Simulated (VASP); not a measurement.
Runs of VASP 6.6.1 on TaTe. The structure is cubic, space group Fm-3m (No. 225). The conventional cell has a = 5.501 Å, b = 5.501 Å, c = 5.501 Å, α = 90.00°, β = 90.00°, γ = 90.00°. Ta (site symmetry m-3m) has 6 Te at 2.75 Å as nearest neighbours. Around Te (site symmetry m-3m) lie 6 Ta at 2.75 Å. The cell comes from a database or a generator and needn't be the stable form of this composition.

```csv
task,cell,k mesh,cutoff (eV),smearing,gap on the mesh (eV),pressure (GPa),relaxed volume (Å³/atom)
relaxation of cell and atoms,relaxed from: cell and atoms relaxed tightly for response,12 × 12 × 12,600,fermi-dirac 0.15 eV,-,0.0,(a)
relaxation of cell and atoms,relaxed,6 × 6 × 6,600,gaussian 0.1 eV,-,0.0,23.03
single point,"Fm-3m, 23.14 Å³/atom",12 × 12 × 12,520,gaussian 0.1 eV,none,0.0,-
single point,cell and atoms relaxed tightly for response,12 × 12 × 12,520,fermi-dirac 0.15 eV,none,0.0,-
single point,"Fm-3m, 23.0 Å³/atom",6 × 6 × 6,520,gaussian 0.1 eV,none,0.1,-
relaxation of cell and atoms,relaxed,12 × 12 × 12,600,gaussian 0.1 eV,-,0.0,23.15
```

Alike in all rows: level PBE; potentials or basis VASP PAW PBE potentials, release 64 (Ta_pv, Te); no spin polarisation.

**Question.** Estimate the missing entries.

**Answer.** (a) 23.27.

Caveats: the bands computed are all filled at some k points, so no gap is given (some runs).

A k mesh can miss the band edges, and the runs leave out spin-orbit coupling on Ta, Te.

A gap of «none» marks a metal or a gap under the smearing width.

Wall time of the runs with 2 atoms in the input: PBE single point (3 runs), 16 to 42 s each; PBE cell relaxation (3 runs), 30 s to 3 min each. They ran on one MPI rank of Intel Xeon Platinum 8488C (Sapphire Rapids). Launch command: `mpirun -np 1 vasp_std > vasp.out`. The times give a sense of scale, and aren't a controlled comparison. The hosts were shared, so the times are rough.
